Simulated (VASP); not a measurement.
Level of theory: PBEsol GGA, VASP's PBE PAW potentials (set 64) (plane waves; VASP 6.6.1).

A VASP calculation is set up with these files.

**POSCAR**
```
Al3V
1
   -1.8679436512     1.8679436512     4.1207658637
    1.8679436512    -1.8679436512     4.1207658637
    1.8679436512     1.8679436512    -4.1207658637
Al V
3 1
Direct
  0.5000000000   0.5000000000   0.0000000000
  0.7500000000   0.3035348055   0.5535348055
  0.2500000000   0.7500000000   0.5000000000
  0.0000000000   0.0000000000   0.0000000000
```

### KPOINTS
```
Automatic mesh
0
Gamma
10 10 10
0 0 0
```

**INCAR**
```
# general
SYSTEM  = Al3V
PREC    = Accurate
ENCUT   = 480   # plane-wave cut-off (eV)
LREAL   = F   # projection in real space or not
LASPH   = T

# electronic loop
EDIFF   = 1E-7   # SCF stop (eV)
NELM    = 100
ALGO    = Normal   # blocked Davidson
LMAXMIX = 4   # l cut-off of mixed one-centre charges

# smearing
ISMEAR  = 1
SIGMA   = 0.1   # width (eV)

# functional
GGA     = PS   # PBEsol

# ions
ISIF    = 2   # forces and stress, cell fixed

# output
LWAVE   = F
LCHARG  = F
```

POTCAR, in this order: Al V_sv (PBE.64 set). Program: vasp_std.

Output

**OUTCAR**
```
 ion  position               nearest neighbor table
   1  0.500  0.500  0.000-   4 2.64   4 2.64   4 2.64   4 2.64   2 2.65   3 2.78   3 2.78   3 2.78
                             3 2.78   2 2.79   2 2.79   2 2.92
   2  0.750  0.304  0.554-   3 2.50   3 2.50   1 2.65   4 2.65   3 2.79   3 2.79   4 2.79   4 2.79
                             1 2.79   1 2.79   1 2.92   4 2.92
   3  0.250  0.750  0.500-   2 2.50   2 2.50   1 2.78   4 2.78   4 2.78   1 2.78   4 2.78   4 2.78
                             1 2.78   1 2.78   2 2.79   2 2.79
   4  0.000  0.000  0.000-   1 2.64   1 2.64   1 2.64   1 2.64   2 2.65   3 2.78   3 2.78   3 2.78
                             3 2.78   2 2.79   2 2.79   2 2.92
  LATTYP: Found a body centered tetragonal cell.
 ALAT       =     3.7358873024
 C/A-ratio  =     2.2060439891
 Subroutine PRICEL returns:
 Original cell was already a primitive cell.
 Subroutine GETGRP returns: Found  2 space group operations
The static configuration has the point symmetry C_1h.
The dynamic configuration has the point symmetry C_1h.
 Subroutine INISYM returns: Found  2 space group operations
 Subroutine IBZKPT returns following result:
 Found    282 irreducible k-points:

 Following reciprocal coordinates:
            Coordinates               Weight
  0.000000  0.000000  0.000000      1.000000
  0.100000 -0.000000  0.000000      4.000000
 -0.000000  0.100000  0.000000      2.000000
  0.100000 -0.000000 -0.100000      2.000000
  0.200000 -0.000000  0.000000      4.000000
 -0.000000  0.200000  0.000000      2.000000
  0.200000 -0.000000 -0.200000      2.000000
  0.300000 -0.000000  0.000000      4.000000
 -0.000000  0.300000  0.000000      2.000000
  0.300000 -0.000000 -0.300000      2.000000
  0.400000 -0.000000  0.000000      4.000000
 -0.000000  0.400000  0.000000      2.000000
  0.400000 -0.000000 -0.400000      2.000000
  0.500000  0.000000  0.000000      2.000000
  0.000000  0.500000  0.000000      1.000000
  0.500000  0.000000  0.500000      1.000000
  0.100000  0.100000  0.000000      4.000000
  0.100000  0.100000 -0.200000      4.000000
  0.200000  0.100000  0.000000      4.000000
  0.000000  0.300000 -0.100000      4.000000
  0.100000  0.200000 -0.300000      4.000000
  0.300000  0.000000 -0.200000      4.000000
  0.300000  0.100000  0.000000      4.000000
 -0.000000  0.400000 -0.100000      4.000000
  0.100000  0.300000 -0.400000      4.000000
  0.400000 -0.000000 -0.300000      4.000000
  0.400000  0.100000  0.000000      4.000000
  0.000000  0.500000 -0.100000      4.000000
  0.100000  0.400000  0.500000      4.000000
  0.500000  0.000000 -0.400000      4.000000
  0.500000  0.100000  0.000000      4.000000
  0.000000 -0.400000 -0.100000      4.000000
  0.100000  0.500000  0.400000      4.000000
 -0.400000  0.000000  0.500000      4.000000
 -0.400000  0.100000 -0.000000      4.000000
  0.000000 -0.300000 -0.100000      4.000000
  0.100000 -0.400000  0.300000      4.000000
 -0.300000  0.000000  0.400000      4.000000
 -0.300000  0.100000 -0.000000      4.000000
 -0.000000 -0.200000 -0.100000      4.000000
   k-points           NKPTS =    282   k-points in BZ     NKDIM =    282   number of bands    NBANDS=     15
   number of dos      NEDOS =    301   number of ions     NIONS =      4
   total plane-waves  NPLWV =  46656
   dimension x,y,z NGX =    36 NGY =   36 NGZ =   36
   dimension x,y,z NGXF=    72 NGYF=   72 NGZF=   72
   ions per type =               3   1
   PREC   = accura    normal or accurate (medium, high low for compatibility)
   ISTART =      0    job   : 0-new  1-cont  2-samecut
   ICHARG =      2    charge: 1-file 2-atom 10-const
   ISPIN  =      1    spin polarized calculation?
   LNONCOLLINEAR =      F non collinear calculations
   LSORBIT =      F    spin-orbit coupling
...
```

OSZICAR:
```
       N       E                     dE             d eps       ncg     rms          rms(c)
DAV:   1     0.115388319481E+03    0.11539E+03   -0.10111E+04  8764   0.130E+03
DAV:   2    -0.198797290942E+02   -0.13527E+03   -0.13406E+03  8649   0.334E+02
DAV:   3    -0.254938882866E+02   -0.56142E+01   -0.54892E+01 11758   0.590E+01
DAV:   4    -0.255409122177E+02   -0.47024E-01   -0.46931E-01  9305   0.672E+00
DAV:   5    -0.255418108313E+02   -0.89861E-03   -0.89854E-03 12057   0.983E-01    0.196E+01
DAV:   6    -0.273892851429E+02   -0.18475E+01   -0.88295E+01 11769   0.634E+01    0.200E+01
DAV:   7    -0.230064604599E+02    0.43828E+01   -0.51190E+01 11622   0.554E+01    0.642E+00
DAV:   8    -0.228449978286E+02    0.16146E+00   -0.23249E+00  9945   0.118E+01    0.678E-01
DAV:   9    -0.228423170227E+02    0.26808E-02   -0.29590E-02 10861   0.140E+00    0.404E-01
DAV:  10    -0.228410230690E+02    0.12940E-02   -0.88642E-03 10985   0.709E-01    0.852E-02
DAV:  11    -0.228409524974E+02    0.70572E-04   -0.59753E-04  9916   0.165E-01    0.263E-02
DAV:  12    -0.228409508231E+02    0.16743E-05   -0.26146E-05 11156   0.386E-02    0.163E-02
DAV:  13    -0.228409498368E+02    0.98631E-06   -0.44927E-06 10765   0.151E-02    0.498E-03
DAV:  14    -0.228409497343E+02    0.10250E-06   -0.11855E-06  9424   0.854E-03    0.166E-03
DAV:  15    -0.228409496834E+02    0.50911E-07   -0.80114E-08  4965   0.247E-03
   1 F= -.22840950E+02 E0= -.22841053E+02  d E =0.311040E-03
```

File OUTCAR:
```
------------------------ aborting loop because EDIFF is reached ----------------------------------------
  FORCE on cell =-STRESS in cart. coord.  units (eV):
  Direction    XX          YY          ZZ          XY          YZ          ZX
  --------------------------------------------------------------------------------------
  Total        0.5231469      0.7538173      0.4135203      0.0000000      0.0000000     -0.7774556
  in kB       14.5736631     20.9996084     11.5197217      0.0000000      0.0000000    -21.6581184
  external PRESSURE =      15.6976644 kB  Pullay stress =       0.0000000 kB
  volume of cell :       57.51
      direct lattice vectors                 reciprocal lattice vectors
    -1.867943651  1.867943651  4.120765864     0.000000000  0.267674027  0.121336668
     1.867943651 -1.867943651  4.120765864     0.267674027  0.000000000  0.121336668
     1.867943651  1.867943651 -4.120765864     0.267674027  0.267674027  0.000000000
 POSITION                                       TOTAL-FORCE (eV/Angst)
 -----------------------------------------------------------------------------------
      0.00000      0.00000      4.12077         0.304987     -0.000000     -0.130752
      0.20000      1.86794      2.06038        -1.909804     -0.000000      0.019200
      1.86794      0.00000      2.06038         1.187981      0.000000      0.004815
      0.00000      0.00000      0.00000         0.416836     -0.000000      0.106737
 -----------------------------------------------------------------------------------
    total drift:                               -0.000004     -0.000000      0.000011
  FREE ENERGIE OF THE ION-ELECTRON SYSTEM (eV)
  ---------------------------------------------------
  free  energy   TOTEN  =       -22.8409496834 eV

  energy  without entropy=      -22.8412607239  energy(sigma->0) =      -22.84105336
```
(Selected blocks of OUTCAR.)

The structure comes from a computed database's Al3V entry (I4/mmm); how it stands against other phases isn't given here. This cell was strained or had an atom moved on purpose. The run is not spin-polarised, so no magnetic state was tried.
